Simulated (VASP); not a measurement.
All values below come from PBE GGA, VASP's PBE PAW potentials (set 64) (plane waves; VASP).

Input for VASP

INCAR:
```
! general
SYSTEM  = Ta
PREC    = Accurate
ENCUT   = 520
LREAL   = F
LASPH   = T

! electronic loop
EDIFF   = 1E-6
NELM    = 100
ALGO    = Normal
LMAXMIX = 6

! smearing
ISMEAR  = 1
SIGMA   = 0.1

! functional
GGA     = PE

! ions
ISIF    = 2

! output
LWAVE   = F
LCHARG  = F
```

**POSCAR**
```
Ta
1.6793220
 -1.0000000000   0.9713527245   0.9549228796
  1.0000000000  -0.9713527245   0.9549228796
  1.0000000000   0.9713527245  -0.9549228796
Ta
1
direct
  0.0000000000   0.0000000000   0.0000000000
```

File KPOINTS:
```
K-points
0
G
  14 14 14
```

POTCAR, in this order: Ta_pv (PBE.64 set). Program: vasp_std.

**Question.** What will the output report for the number of irreducible k-points (NKPTS), number of bands (NBANDS), largest plane-wave count, number of space-group operations, FFT grid (NGX, NGY, NGZ)?

**Answer.** 
| Item | Value |
|---|---|
| number of irreducible k-points (NKPTS) | 428 |
| number of bands (NBANDS) | 9 |
| largest plane-wave count | 486 |
| number of space-group operations | 8 |
| FFT grid (NGX, NGY, NGZ) | 24 × 24 × 24 |

The crystal is bcc Ta strained to a body-centred orthorhombic cell (Immm), which lowers the symmetry. The cell was not relaxed at this level. The run is one of a series of settings (ENCUT = 520 against the base run), some of them coarse on purpose.
